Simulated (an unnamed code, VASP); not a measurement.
## TaSiO4 in VASP and in the unnamed code

INCAR

```
SYSTEM = TaSiO4
PREC = Accurate ; ENCUT = 600
EDIFF = 1E-6 ; ISMEAR = 0
SIGMA = 0.1 ; LREAL = .False.
LASPH = .True. ; NELM = 100
ALGO = Normal ; ISIF = 3
LWAVE = .False. ; LCHARG = .False.
GGA = PE ; IBRION = 2
NSW = 90 ; EDIFFG = -0.04
```

KPOINTS

```
regular mesh
0
Gamma
  6 6 4
  0 0 0
```

POSCAR

```
TaSiO4
1.0
    3.4781902500      0.0000000000      0.0000000000
   -1.7390951200      3.0122011200      0.0000000000
    0.0000000000      0.0000000000      6.3193572100
Ta Si O
1 1 4
Direct
    0.0000000000      0.0000000000      0.5000000000
    0.0000000000      0.0000000000      0.0000000000
    0.0000000000      0.0000000000      0.8046376100
    0.0000000000      0.0000000000      0.1953623900
    0.3333333300      0.6666666700      0.5000000000
    0.6666666700      0.3333333300      0.5000000000
```

Input for the unnamed code:

```yaml
crystal:
  lattice:
    - [3.47819025, 0.0, 0.0]
    - [-1.73909512, 3.01220112, 0.0]
    - [0.0, 0.0, 6.31935721]
  atoms:
    - { symbol: Ta, position: [0.0, 0.0, 0.5] }
    - { symbol: Si, position: [0.0, 0.0, 0.0] }
    - { symbol: O, position: [0.0, 0.0, 0.80463761] }
    - { symbol: O, position: [0.0, 0.0, 0.19536239] }
    - { symbol: O, position: [0.33333333, 0.66666667, 0.5] }
    - { symbol: O, position: [0.66666667, 0.33333333, 0.5] }
basis:
  ecutwfc: 420
kpoints:
  mp_grid: { grid: [6, 6, 4] }
hamiltonian:
  xc: pbe
scf:
  occupations: { method: gaussian, width: 0.1 }
  lower_state_search: "off"
output:
  forces: true
  stress: true
  eigenvalues: true
relax:
  adjacent_minimum: "off"
  f_tol: 0.04
  max_steps: 70
  cell: { stress_tol: 0.4 }
```

Alike in both runs: task relaxation of cell and atoms; functional PBE; k mesh 6 × 6 × 4; occupations gaussian, width 0.1 eV; no spin polarisation.

|  | VASP | unnamed code |
| --- | --- | --- |
| version | VASP 6.6.1 | unnamed code |
| potentials or method | VASP PAW PBE potentials, release 64 (Ta_pv, Si, O) | scalar-relativistic, plane waves, PAW |
| plane-wave cutoff (eV) | 600 | 420 |
| valence electrons in the cell | 39 | 41 |

```csv
,VASP,unnamed code,unnamed code less VASP
"gap on the k mesh at the Fermi level, each at its own relaxed structure (eV)",none,none,-
relaxed volume (Å³/atom),14.09,14.08,-0.018
relaxed cell length with the largest relative difference (Å),3.667,3.665,-0.0028
energy change over the relaxation (meV/atom),-1729,-1772,-43.4
```

A gap of «none» marks a metal or a gap that the smearing closes. The two sets of potentials don't hold the same shells in valence.

Caveats: the volume moved by over 15 % (VASP); an odd number of electrons without spin polarisation forces a metal; a magnetic or distorted state may lie lower. Spin-orbit coupling is left out, which matters for the levels of Ta.

Time and hardware:

- unnamed code: 29 s of wall time on 1 thread of an Arm Neoverse V2, started by `dft run input.yaml --threads 1 --pin off --max-ram 2560MiB --backend cpu --events-out ev --progress --plain --runs-dir out`.

Each run was timed once on a host shared with other jobs, which can slow it. The unnamed code's time covers its whole relaxation, of 10 steps. The unnamed code was a development build.
